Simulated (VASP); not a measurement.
# Si in VASP: relaxation of the atoms with PBE+D3(BJ)

Aim: the relaxation of the atoms of Si with PBE+D3(BJ).

Everything below comes from runs of VASP 6.6.1. Logs are shortened: lines on timing, memory, paths and dates and some standing lists are left out, and cuts for length are marked.

## 1. The cell of the first run

The cell holds a slab with vacuum, 4 atoms: a = 3.847 Å, b = 3.847 Å, c = 34.489 Å, α = 90.00°, β = 90.00°, γ = 120.00°.

## 2. Relaxation of the atoms, PBE+D3(BJ)

INCAR

```
PREC     = Accurate       # precision mode
ENCUT    = 520            # plane-wave cutoff, eV
EDIFF    = 1E-7           # SCF threshold, eV
ISMEAR   = 0              # smearing method
SIGMA    = 0.1            # smearing width, eV
LREAL    = F              # projectors in reciprocal space
LASPH    = T              # aspherical terms in the spheres
NELM     = 100            # most SCF steps
ALGO     = Normal         # electronic algorithm
ISIF     = 2              # what is computed and relaxed
LWAVE    = F              # write WAVECAR
LCHARG   = F              # write CHGCAR
LDIPOL   = T            
IDIPOL   = 3            
DIPOL    = 0.5 0.5 0.500
GGA      = PE             # functional
IVDW     = 12             # dispersion correction
IBRION   = 2              # ionic algorithm
NSW      = 70             # ionic steps
EDIFFG   = -0.01          # ionic threshold
```

KPOINTS

```
Automatic mesh
0
Gamma
  15 15 1
```

POSCAR

```
Si
1.0
    3.8472023568      0.0000000000      0.0000000000
   -1.9236011784      3.3317749745      0.0000000000
    0.0000000000      0.0000000000     34.4893942845
Si
4
Selective dynamics
Direct
    0.3333333333      0.6666666667      0.4521592062  F F T
    0.6666666667      0.3333333333      0.4384637331  T T T
    0.1666666667      0.3333333333      0.5615362669  F F T
    0.8333333333      0.6666666667      0.5478407938  T T T
```

Potentials or basis: VASP PAW PBE potentials, release 64 (Si).

The run is started by

```sh
$ cat potpaw_PBE.64/Si/POTCAR > POTCAR
$ mpirun -np 1 vasp_std > vasp.out
```

OUTCAR:

```text
PREC = Accurate
   ENCUT = 520
   EDIFF = 1E-7
   ISMEAR = 0
   LREAL = F
   LASPH = T
   NELM = 100
   ISIF = 2
   GGA = PE
   IVDW = 12
   IBRION = 2
   NSW = 70
   EDIFFG = -0.01
 IVDW          = 12

 ion  position               nearest neighbor table
   1  0.333  0.667  0.452-   2 2.27   2 2.27   2 2.27
   2  0.667  0.333  0.438-   1 2.27   1 2.27   1 2.27
   3  0.167  0.333  0.562-   4 2.27   4 2.27   4 2.27
   4  0.833  0.667  0.548-   3 2.27   3 2.27   3 2.27

  LATTYP: Found a hexagonal cell.
 ALAT       =     3.8472023568
 C/A-ratio  =     8.9647985954

  Lattice vectors:

 A1 = (   3.8472023568,   0.0000000000,   0.0000000000)
 A2 = (  -1.9236011784,   3.3317749745,   0.0000000000)
 A3 = (   0.0000000000,   0.0000000000,  34.4893942845)

Analysis of symmetry for initial positions (statically):
=====================================================================
 Subroutine PRICEL returns:
 Original cell was already a primitive cell.

 Routine SETGRP: Setting up the symmetry group for a
 hexagonal supercell.

 Subroutine GETGRP returns: Found  4 space group operations
 (whereof  2 operations were pure point group operations)
 out of a pool of 24 trial point group operations.

The static configuration has the point symmetry C_1h.
 The point group associated with its full space group is C_2v.

Analysis of symmetry for dynamics (positions and initial velocities):
=====================================================================
 Subroutine PRICEL returns:
 Original cell was already a primitive cell.

 Routine SETGRP: Setting up the symmetry group for a
 hexagonal supercell.

 Subroutine GETGRP returns: Found  4 space group operations
 (whereof  2 operations were pure point group operations)
 out of a pool of 24 trial point group operations.

The dynamic configuration has the point symmetry C_1h.
 The point group associated with its full space group is C_2v.

Analysis of constrained symmetry for selective dynamics:
=====================================================================
 Subroutine PRICEL returns:
 Original cell was already a primitive cell.

 Routine SETGRP: Setting up the symmetry group for a
 hexagonal supercell.

 Subroutine GETGRP returns: Found  2 space group operations
 (whereof  2 operations were pure point group operations)
 out of a pool of 24 trial point group operations.

The constrained configuration has the point symmetry C_1h.

 Subroutine INISYM returns: Found  2 space group operations
 (whereof  2 operations are pure point group operations),
 and found     1 'primitive' translations

----------------------------------------------------------------------------------------

                                     Primitive cell

  volume of cell :     442.0855

  direct lattice vectors                    reciprocal lattice vectors
     3.847202357  0.000000000  0.000000000     0.259929140  0.150070159  0.000000000
    -1.923601178  3.331774975  0.000000000     0.000000000  0.300140318  0.000000000
     0.000000000  0.000000000 34.489394285     0.000000000  0.000000000  0.028994420

  length of vectors
     3.847202357  3.847202357 34.489394285     0.300140318  0.300140318  0.028994420

  position of ions in fractional coordinates (direct lattice)
     0.333333333  0.666666667  0.452159206
     0.666666667  0.333333333  0.438463733
     0.166666667  0.333333333  0.561536267
     0.833333333  0.666666667  0.547840794

  ion indices of the primitive-cell ions
   primitive index   ion index
                 1           1
                 2           2
                 3           3
                 4           4

----------------------------------------------------------------------------------------

 KPOINTS: Automatic mesh

Automatic generation of k-mesh.
 Grid dimensions read from file:
 generate k-points for:   15   15    1

 Generating k-lattice:

  Cartesian coordinates                     Fractional coordinates (reciprocal lattice)
     0.017328609  0.010004677  0.000000000     0.066666667 -0.000000000  0.000000000
     0.000000000  0.020009355  0.000000000     0.000000000  0.066666667  0.000000000
     0.000000000  0.000000000  0.028994420     0.000000000  0.000000000  1.000000000

  Length of vectors
     0.020009355  0.020009355  0.028994420

  Shift w.r.t. Gamma in fractional coordinates (k-lattice)
     0.000000000  0.000000000  0.000000000

 Subroutine IBZKPT returns following result:
 ===========================================

 Found     64 irreducible k-points:

 Following reciprocal coordinates:
            Coordinates               Weight
  0.000000  0.000000  0.000000      1.000000
  0.066667  0.000000  0.000000      4.000000
  0.000000  0.066667  0.000000      2.000000
  0.133333  0.000000  0.000000      4.000000
  0.000000  0.133333  0.000000      2.000000
  0.200000  0.000000  0.000000      4.000000
[... 16 lines left out ...]
 -0.266667  0.200000  0.000000      4.000000
  0.266667  0.066667  0.000000      4.000000
 [... further k-points ...]
   k-points           NKPTS =     64   k-points in BZ     NKDIM =     64   number of bands    NBANDS=     12
   number of dos      NEDOS =    301   number of ions     NIONS =      4
   total plane-waves  NPLWV = 243000
   dimension x,y,z NGX =    30 NGY =   30 NGZ =  270
   dimension x,y,z NGXF=    60 NGYF=   60 NGZF=  540
   ions per type =               4
   NGX,Y,Z   is equivalent  to a cutoff of  12.96, 12.96, 13.01 a.u.
   NGXF,Y,Z  is equivalent  to a cutoff of  25.93, 25.93, 26.03 a.u.
 SYSTEM =  unknown system
   PREC   = accura    normal or accurate (medium, high low for compatibility)
   ISTART =      0    job   : 0-new  1-cont  2-samecut
   ICHARG =      2    charge: 1-file 2-atom 10-const
   ISPIN  =      1    spin polarized calculation?
   LNONCOLLINEAR =      F non collinear calculations
   LSORBIT =      F    spin-orbit coupling
   LASPH  =      T    aspherical Exc in radial PAW
   ENCUT  =  520.0 eV  38.22 Ry    6.18 a.u.   7.15  7.15 64.13*2*pi/ulx,y,z
   NELM   =    100;   NELMIN=  2; NELMDL= -5     # of ELM steps
   EDIFF  = 0.1E-06   stopping-criterion for ELM
   LREAL  =      F    real-space projection
   EDIFFG = -.1E-01   stopping-criterion for IOM
   NSW    =     70    number of steps for IOM
   IBRION =      2    ionic relax: 0-MD 1-quasi-New 2-CG
   NFREE  =      1    steps in history (QN), initial steepest desc. (CG)
   ISIF   =      2    stress and relaxation
   ISYM   =      2    0-nonsym 1-usesym 2-fastsym
   POTIM  = 0.5000    time-step for ionic-motion
   TEBEG  =    0.0;   TEEND  =   0.0 temperature during run
   PSTRESS=    0.0 pullay stress
   NELECT =      16.0000    total number of electrons
   NUPDOWN=      -1.0000    fix difference up-down
   EMIN   =  10.00;   EMAX   =-10.00  energy-range for DOS
   EFERMI =   0.00;   METHOD = LEGACY
   ISMEAR =     0;   SIGMA  =   0.10  broadening in eV -4-tet -1-fermi 0-gaus
   EFERMI_NEDOS =   21; number of points for ismear=-14 and -15
   IALGO  =     38    algorithm
   IMIX   =      4    mixing-type and parameters
     AMIX     =   0.40;   BMIX     =  1.00
     AMIX_MAG =   1.60;   BMIX_MAG =  1.00
  volume/ion in A,a.u.               =     110.52       745.84
  Fermi-wavevector in a.u.,A,eV,Ry     =   0.541518  1.023320  3.989793  0.293242
  Thomas-Fermi vector in A             =   1.569135
   LORBIT       =      0    0 simple, 1 ext, 2 COOP (PROOUT), +10 PAW based schemes
   GGA     = PE    functional components
   LHFCALC =     F    Hartree Fock is set to
   AEXX    =    0.0000 exact exchange contribution
   IVDW    =    12    specifies the selected vdW correction
   LEPSILON=     F    determine dielectric tensor
   LRPA    =     F    only Hartree local field effects (RPA)
 conjugate gradient relaxation of ions
 non-spin polarized calculation
 Gauss-broadening in eV      SIGMA  =   0.10
  energy-cutoff  :      520.00
  volume of cell :      442.09
 maximum number of plane-waves:     11969
 NGX is ok and might be reduce to    30
   NGX = 15   NGY = 15   NGZ =129

--------------------------------------- Ionic step        1  -------------------------------------------

 number of electron      16.0000001 magnetization

 Free energy of the ion-electron system (eV)
  ---------------------------------------------------
  ext. energy  EPLUGINS =         0.00000000
  ---------------------------------------------------
  free energy    TOTEN  =       -19.20561221 eV

  energy without entropy =      -19.20170916  energy(sigma->0) =      -19.20366069

------------------------ aborting loop because EDIFF is reached ----------------------------------------

 Edisp (eV)   -1.08089

 E8    (eV) :    -0.4654
[... 111 lines left out ...]
  FREE ENERGIE OF THE ION-ELECTRON SYSTEM (eV)
  ---------------------------------------------------
  free  energy   TOTEN  =       -20.3110160252 eV

  energy  without entropy=      -20.3071726297  energy(sigma->0) =      -20.30909433

 vacuum level on the upper side and lower side of the slab       (xc-potential included)         0.003        -0.021

 dipolmoment           0.000000      0.000000      0.000937 electrons x Angstroem

[... ionic steps 4 to 20 ...]

--------------------------------------- Ionic step       21  -------------------------------------------

 number of electron      16.0000001 magnetization

------------------------ aborting loop because EDIFF is reached ----------------------------------------
[... 79 lines left out ...]
--------------------------------------- Ionic step       23  -------------------------------------------

 number of electron      16.0000001 magnetization

 dipolmoment           0.000000      0.000000     -0.000499 electrons x Angstroem

 Free energy of the ion-electron system (eV)
  ---------------------------------------------------
  ext. energy  EPLUGINS =         0.00000000
  ---------------------------------------------------
  free energy    TOTEN  =       -19.33879605 eV

  energy without entropy =      -19.33412439  energy(sigma->0) =      -19.33646022

 E-fermi :  -2.7325     XC(G=0):  -2.1576

 val. band max:       -2.7333445371   @ k =  -0.1333   0.4667   0.0000
 cond. band min:      -2.6909997559   @ k =  -0.2667  -0.4000   0.0000
 fundamental gap:      0.0423447812
 Fermi energy:        -2.7325464561

 k-point     1 :       0.0000    0.0000    0.0000
  band No.  band energies     occupation
      1     -14.3350      2.00000
      2     -13.2851      2.00000
      3      -7.4788      2.00000
      4      -4.4536      2.00000
      5      -4.0924      2.00000
      6      -3.8403      2.00000
      7      -3.5996      2.00000
      8      -3.3460      2.00000
      9      -1.2546      0.00000
     10      -0.7185      0.00000
     11      -0.6396      0.00000
     12      -0.1631      0.00000
[... 331 lines left out ...]
 k-point    24 :       0.2667    0.0667    0.0000
  band No.  band energies     occupation
      1     -13.2343      2.00000
      2     -12.2402      2.00000
      3      -8.2292      2.00000
      4      -7.6852      2.00000
      5      -6.1757      2.00000
      6      -5.1413      2.00000
      7      -4.9295      2.00000
      8      -3.5148      2.00000
      9      -1.6086      0.00000
     10      -0.7868      0.00000
     11      -0.5892      0.00000
     12      -0.3266      0.00000

 [... further k-points ...]

------------------------ aborting loop because EDIFF is reached ----------------------------------------

 vacuum level on the upper side and lower side of the slab       (xc-potential included)        -0.022        -0.014

 Edisp (eV)   -1.14425

 E8    (eV) :    -0.4985

  FORCE on cell =-STRESS in cart. coord.  units (eV):
  Direction    XX          YY          ZZ          XY          YZ          ZX
  --------------------------------------------------------------------------------------
  -------------------------------------------------------------------------------------
  Total      -0.24636    -0.96814    -0.00475     0.00000    -0.00182     0.00000
  in kB      -0.89286    -3.50867    -0.01721     0.00000    -0.00660     0.00000
  external pressure =       -1.47 kB  Pullay stress =        0.00 kB
[... 19 lines left out ...]
  FREE ENERGIE OF THE ION-ELECTRON SYSTEM (eV)
  ---------------------------------------------------
  free  energy   TOTEN  =       -20.4830419125 eV

  energy  without entropy=      -20.4783702502  energy(sigma->0) =      -20.48070608

 reached required accuracy - stopping structural energy minimisation

 vacuum level on the upper side and lower side of the slab         1.931         1.938
```

Run time: 70 min. Hardware: 1 thread of Intel Xeon 6975P-C (Granite Rapids), shared host; peak memory 0.76 GiB.

Results:

| Quantity | Value |
| --- | --- |
| Free energy | -20.4830 eV |
| Energy gained by relaxing | 49.1 meV/atom |
| Ionic steps | 23 |
| Band gap on the k mesh | zero (band 8 reaches -2.66 eV, above the bottom of band 9 at -2.82 eV) |
| Dispersion energy per atom | -0.286 eV |

Step by step:
| step | energy change (eV) | largest force on free atoms (eV/Å) | pressure (GPa) |
| --- | --- | --- | --- |
| 1 | 0.0000 | 0.2725 | -0.13 |
| 2 | -0.0070 | 0.2555 | -0.16 |
| 3 | -0.0245 | 0.2003 | -0.26 |
| 4 | -0.0409 | 0.3118 | -0.48 |
| 5 | -0.0500 | 0.3102 | -0.49 |
| 6 | -0.0768 | 0.3416 | -0.52 |
| 7 | -0.1260 | 0.4844 | -0.54 |
| 8 | -0.1146 | 0.7383 | -0.22 |
| 9 | -0.1533 | 0.5885 | -0.40 |
| 10 | -0.1629 | 0.5316 | -0.34 |
| 11 | -0.1725 | 0.4267 | -0.20 |
| 12 | -0.1798 | 0.3509 | -0.21 |
| 13 | -0.1932 | 0.1287 | -0.22 |
| 14 | -0.1779 | 0.4738 | -0.22 |
| 15 | -0.1948 | 0.0876 | -0.22 |
| 16 | -0.1948 | 0.0878 | -0.22 |
| 17 | -0.1954 | 0.0691 | -0.21 |
| 18 | -0.1963 | 0.0275 | -0.18 |
| 19 | -0.1964 | 0.0244 | -0.17 |
| 20 | -0.1964 | 0.0151 | -0.17 |
| 21 | -0.1965 | 0.0184 | -0.16 |
| 22 | -0.1965 | 0.0108 | -0.15 |
| 23 | -0.1965 | 0.0027 | -0.15 |

Final structure:
```
Si
1.0
     3.84720    0.00000    0.00000
    -1.92360    3.33177    0.00000
     0.00000    0.00000   34.48939
Si
4
Direct
  0.33333 0.66667 0.46409
  0.66536 0.33072 0.44508
  0.16667 0.33333 0.55490
  0.83462 0.66923 0.53592
```
